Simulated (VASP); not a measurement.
All values below come from PBE GGA with D3 dispersion (Becke-Johnson damping), VASP's PBE PAW potentials (set 64) (plane waves; VASP).

The input files of a VASP run:

File POSCAR:
```
PbO2
1
    5.0265008774    -0.0000000000     0.0000000000
    0.0000000000     5.0265008774     0.0000000000
    0.0000000000     0.0000000000     3.4447400762
Pb O
2 4
Direct
  0.0000000000   0.0000000000   0.0000000000
  0.5000000000   0.5000000000   0.5000000000
  0.3074212256   0.3074212256   1.0000000000
  0.8074212256   0.1925787744   0.5000000000
  0.1925787744   0.8074212256   0.5000000000
  0.6925787744   0.6925787744   0.0000000000
```

INCAR:
```
SYSTEM = PbO2
PREC = Accurate
ENCUT = 520
EDIFF = 1E-7
NELM = 100
ALGO = Normal
LREAL = .FALSE.
LASPH = .TRUE.
ISMEAR = 0
SIGMA = 0.05
GGA = PE
IVDW = 12
LMAXMIX = 4
LWAVE = .FALSE.
LCHARG = .FALSE.
LORBIT = 11
ICHARG = 11
```

**KPOINTS**
```
k-points along high-symmetry lines
10
Line-mode
Reciprocal
  0.000000   0.000000   0.000000 ! GAMMA
  0.000000   0.500000   0.000000 ! X

  0.000000   0.500000   0.000000 ! X
  0.500000   0.500000   0.000000 ! M

  0.500000   0.500000   0.000000 ! M
  0.000000   0.000000   0.000000 ! GAMMA

  0.000000   0.000000   0.000000 ! GAMMA
  0.000000   0.000000   0.500000 ! Z

  0.000000   0.000000   0.500000 ! Z
  0.000000   0.500000   0.500000 ! R

  0.000000   0.500000   0.500000 ! R
  0.500000   0.500000   0.500000 ! A

  0.500000   0.500000   0.500000 ! A
  0.000000   0.000000   0.500000 ! Z

  0.000000   0.500000   0.000000 ! X
  0.000000   0.500000   0.500000 ! R

  0.500000   0.500000   0.000000 ! M
  0.500000   0.500000   0.500000 ! A
```

POTCAR, in this order: Pb_d O (PBE.64 set). Program: vasp_std. Read from the step before: CHGCAR.

Output of the run:

**OSZICAR**
```
       N       E                     dE             d eps       ncg     rms          rms(c)
DAV:   1     0.673452658940E+03    0.67345E+03   -0.26473E+04  5595   0.205E+03
DAV:   2     0.623664118508E+02   -0.61109E+03   -0.59154E+03  6042   0.558E+02
DAV:   3    -0.272983569240E+02   -0.89665E+02   -0.87600E+02  7142   0.229E+02
DAV:   4    -0.314745586176E+02   -0.41762E+01   -0.41508E+01  6663   0.518E+01
DAV:   5    -0.316505211044E+02   -0.17596E+00   -0.17592E+00  7701   0.105E+01
DAV:   6    -0.316561829391E+02   -0.56618E-02   -0.56617E-02  7208   0.174E+00
DAV:   7    -0.316563770365E+02   -0.19410E-03   -0.19410E-03  8019   0.265E-01
DAV:   8    -0.316563784673E+02   -0.14308E-05   -0.14308E-05  7322   0.269E-02
DAV:   9    -0.316563784970E+02   -0.29732E-07   -0.29462E-07  5890   0.395E-03
   1 F= -.32898723E+02 E0= -.32898000E+02  d E =-.144526E-02
```

File OUTCAR:
```
 val. band max:        3.9352604236   @ k =   0.0000   0.0000   0.1111

 cond. band min:       3.9552833845   @ k =   0.1111   0.1111   0.0000



 k-point     1 :       0.0000    0.0000    0.0000
  band No.  band energies     occupation
      1     -14.1375      2.00000
      2     -14.0767      2.00000
      3     -12.4764      2.00000
      4     -12.4764      2.00000
      5     -11.5724      2.00000
      6     -11.3985      2.00000
      7     -11.3629      2.00000
      8     -11.3629      2.00000
      9     -11.2106      2.00000
     10     -11.1104      2.00000
     11     -11.0798      2.00000
     12     -11.0444      2.00000
     13     -11.0444      2.00000
     14      -9.0388      2.00000
     15      -4.0328      2.00000
     16       0.6910      2.00000
     17       0.7754      2.00000
     18       0.7754      2.00000
     19       1.8342      2.00000
     20       1.9798      2.00000
     21       2.2371      2.00000
     22       3.2208      2.00000
     23       3.3188      2.00000
     24       3.3188      2.00000
     25       3.3937      2.00000
     26       3.3937      2.00000
     27       4.0435      0.00265
     28       7.9650      0.00000
     29       9.7268      0.00000
     30       9.7268      0.00000
     31      13.5681      0.00000

 k-point     2 :       0.0000    0.0556    0.0000
  band No.  band energies     occupation
      1     -14.1297      2.00000
      2     -14.0714      2.00000
      3     -12.5124      2.00000
      4     -12.4936      2.00000
      5     -11.5325      2.00000
      6     -11.3931      2.00000
      7     -11.3625      2.00000
      8     -11.3625      2.00000
      9     -11.2093      2.00000
     10     -11.1061      2.00000
     11     -11.0806      2.00000
     12     -11.0449      2.00000
     13     -11.0449      2.00000
     14      -9.0501      2.00000
     15      -4.0137      2.00000
     16       0.6265      2.00000
     17       0.7017      2.00000
     18       0.7894      2.00000
...
```

The density is held fixed in this step, so its total energy and stress have no physical meaning. Unless said otherwise, spin-orbit coupling is left out, though it shifts the bands of the heavy elements here.

The compound is PbO2 in the rutile structure. It was relaxed first. The band edges printed above lie only 0.02 eV apart, less than the smearing of 0.05 eV, and come from the sampled points of the path alone. They don't show that PbO2 has a gap at this level: the bands may touch or overlap between these points.
